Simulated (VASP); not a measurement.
```yaml
crystal:
  lattice:
    - [1.65750, -2.87087, 0.00000]
    - [1.65750, 2.87087, 0.00000]
    - [0.00000, 0.00000, 5.31420]
  atoms:
    - { symbol: Zn, position: [0.66667, 0.33333, 0.50000] }
    - { symbol: Zn, position: [0.33333, 0.66667, 0.00000] }
    - { symbol: O, position: [0.66667, 0.33333, 0.88200] }
    - { symbol: O, position: [0.33333, 0.66667, 0.38200] }
```

The base run (VASP): PBE GGA, plane waves, VASP's PBE PAW potentials (set 64). Run with 520 eV cut-off, 7×7×4 Γ-centred mesh, Gaussian smearing of 0.050 eV, potentials Zn O.

One setting is varied; ΔE counts from the base run. The base run took about 10 core-seconds. The timings are rough (shared machines, no repeats); factors under 2 mean little.

Pressures at a finite cut-off, here 520 eV, hold a Pulay part, which is not removed here.

| setting | cost over the base run | electronic steps | ΔE (meV/atom) | pressure (GPa) |
|---|---|---|---|---|
| PREC = Low | within a factor of 2 | 15 | -3.1 | -2.16 |
| PREC = Normal | within a factor of 2 | 15 | -0.2 | -2.31 |
| LASPH = .FALSE. | within a factor of 2 | 15 | 0.8 | -2.25 |
| PREC = Single | within a factor of 2 | 15 | -0.8 | -2.31 |
| base run (PREC = Accurate, LASPH = .TRUE., LREAL = .FALSE., ADDGRID not set) | reference | 15 | 0.0 | -2.30 |
| ADDGRID = .TRUE. | within a factor of 2 | 15 | 0.0 | -2.30 |
| LREAL = Auto | within a factor of 2 | 15 | -0.3 | -2.30 |

Left out are runs that failed, have no time on record or changed the cell.

The compound is ZnO in the wurtzite structure. The cell was not relaxed at this level.
